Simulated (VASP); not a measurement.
Ru (space group Fm-3m): computed properties

Method: PBEsol GGA, VASP's PBE PAW potentials (set 64) (plane waves; VASP).

```
Quantity                                                                                               Result
----------------------------------  -------------------------------------------------------------------------
space group                                                                                       Fm-3m (225)
cell                                a = 3.765 Å, b = 3.765 Å, c = 3.765 Å, α = 90.00°, β = 90.00°, γ = 90.00°
volume per atom                                                                                13.34 Å^3/atom
band gap (over mesh and band path)                                   none (metal, semimetal or under 0.01 eV)
Hill bulk modulus                                                                                     346 GPa
Hill shear modulus                                                                                  1920 kbar
Poisson's ratio                                                                                         0.266
density                                                                                           12.58 g/cm³
C11                                                                                                   500 GPa
C12                                                                                                   269 GPa
C44                                                                                                   271 GPa
```

Space group Fm-3m (No. 225); a = 3.7649 Å, b = 3.7649 Å, c = 3.7649 Å, α = 90.00°, β = 90.00°, γ = 90.00°

```csv
atom,site,symmetry,x,y,z
Ru,4a,m-3m,0.0000,0.0000,0.0000
```
(The calculation used a cell of 1 atom; values per cell refer to that cell.)

Finite-difference elastic constants of metals are sensitive to mesh and smearing; shear constants can be off by tens of GPa.

The structure comes from a measured Ru entry (Fm-3m) of the Crystallography Open Database, whose conditions weren't checked. It was relaxed first, which changed the volume by -5 %. Symmetry was kept, so distortions that lower it aren't found.
